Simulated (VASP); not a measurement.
VASP runs on Ga₂O₃ (space group R-3c) share one base input (LDA (Ceperley-Alder, Perdew-Zunger), plane waves, VASP's LDA PAW potentials (set 64)) and change the settings named in each case.

### INCAR
```
SYSTEM = Ga2O3
PREC = Accurate; ENCUT = 400; LREAL = .FALSE.
LASPH = .TRUE.
EDIFF = 1E-6; NELM = 100; ALGO = Normal
LMAXMIX = 4
ISMEAR = 0; SIGMA = 0.01
ISIF = 2
LWAVE = .FALSE.; LCHARG = .FALSE.
```

### KPOINTS
```
Automatic mesh
0
Gamma
6 6 6
0.5 0.5 0.5
```

### POSCAR
```
Ga2O3
1
    2.5244370000     1.4574840000     4.5297310000
   -2.5244370000     1.4574840000     4.5297310000
    0.0000000000    -2.9149680000     4.5297310000
Ga O
4 6
Direct
  0.8555900000   0.8555900000   0.8555900000
  0.1444100000   0.1444100000   0.1444100000
  0.6444100000   0.6444100000   0.6444100000
  0.3555900000   0.3555900000   0.3555900000
  0.7500000000   0.4468400000   0.0531600000
  0.2500000000   0.5531600000   0.9468400000
  0.0531600000   0.7500000000   0.4468400000
  0.9468400000   0.2500000000   0.5531600000
  0.4468400000   0.0531600000   0.7500000000
  0.5531600000   0.9468400000   0.2500000000
```

POTCAR, in this order: Ga_d O (LDA.64 set). Program: vasp_std.

```json
[
 {"change": "base run", "E(σ→0) (eV/atom)": "-6.8210", "pressure (GPa)": "-17.11", "largest force (eV/Å)": "0.038", "gap on the mesh (eV)": "2.66"},
 {"change": "NBANDS = 44", "E(σ→0) (eV/atom)": "-6.8210", "pressure (GPa)": "-17.20", "largest force (eV/Å)": "0.039", "gap on the mesh (eV)": "-"},
 {"change": "KPOINTS 6×6×6 Γ-centred mesh", "E(σ→0) (eV/atom)": "-6.8211", "pressure (GPa)": "-17.10", "largest force (eV/Å)": "0.039", "gap on the mesh (eV)": "2.41"},
 {"change": "IVDW = 12 (refused)", "E(σ→0) (eV/atom)": "-", "pressure (GPa)": "-", "largest force (eV/Å)": "-", "gap on the mesh (eV)": "-"},
 {"change": "GGA = PE, GGA_COMPAT = .FALSE., LNONCOLLINEAR = .TRUE., LSORBIT = .TRUE., MAGMOM = 0.0 0.0 0.0 0.0 0.0 0.0 0.0 0.0 0.0 0.0 0.0 0.0 0.0 0.0 0.0 0.0 0.0 0.0 0.0 0.0 0.0 0.0 0.0 0.0 0.0 0.0 0.0 0.0 0.0 0.0, POTCAR Ga_d O (PBE.64 set), program vasp_ncl", "E(σ→0) (eV/atom)": "-5.9517", "pressure (GPa)": "-4.05", "largest force (eV/Å)": "0.055", "gap on the mesh (eV)": "2.71"},
 {"change": "KPOINTS 8×8×8 Γ-centred mesh shifted by (0.5, 0.5, 0.5)", "E(σ→0) (eV/atom)": "-6.8210", "pressure (GPa)": "-17.11", "largest force (eV/Å)": "0.038", "gap on the mesh (eV)": "2.57"}
]
```
 Energies of different potentials or functionals have different zeros.  At this cut-off the pressure may carry a Pulay error.

The structure comes from a computed database's Ga2O3 entry; how it stands against other phases isn't given here. The cell was not relaxed at this level, its lattice was scaled by up to 2.5 %.
